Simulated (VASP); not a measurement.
In (bct): the cohesive energy from VASP (plane waves, PAW) at several levels of theory. Atoms are spin-polarised in a large box without symmetry, with the spin fixed by Hund's rule, and may not be in the lowest state of each functional; no zero-point energy is added. Spin–orbit coupling is left out: it lowers the free In atom (one 5p electron) more than the metal, so it would reduce every cohesive energy here, by an amount comparable to the smaller errors below.

```json
[
 {"level": "LDA", "cohesive energy (eV/atom)": "3.09", "error against measurement": "+22.8 %"},
 {"level": "PBE", "cohesive energy (eV/atom)": "2.31", "error against measurement": "-8.3 %"},
 {"level": "PBEsol", "cohesive energy (eV/atom)": "2.72", "error against measurement": "+8.1 %"},
 {"level": "r2SCAN", "cohesive energy (eV/atom)": "2.40", "error against measurement": "-4.9 %"}
]
```

Measured: 2.52 eV/atom at 0 K (as given by Kittel, Introduction to Solid State Physics (2005); 0 K, 1 atm; zero-point vibration energy not added).

The cell of the LDA run:

```
CELL_PARAMETERS angstrom
     -1.57431     1.57431     2.48426
      1.57431    -1.57431     2.48426
      1.57431     1.57431    -2.48426
ATOMIC_POSITIONS crystal
  In 0.00000 0.00000 0.00000
```

Only levels that ran to the end are used. Left out are those held back, those with too coarse a band path, GW runs whose mesh misses a band edge, hybrids' fits of cells that aren't cubic and levels without matching references; a question may draw on a part of the rest.

The compound is In in the bct structure.
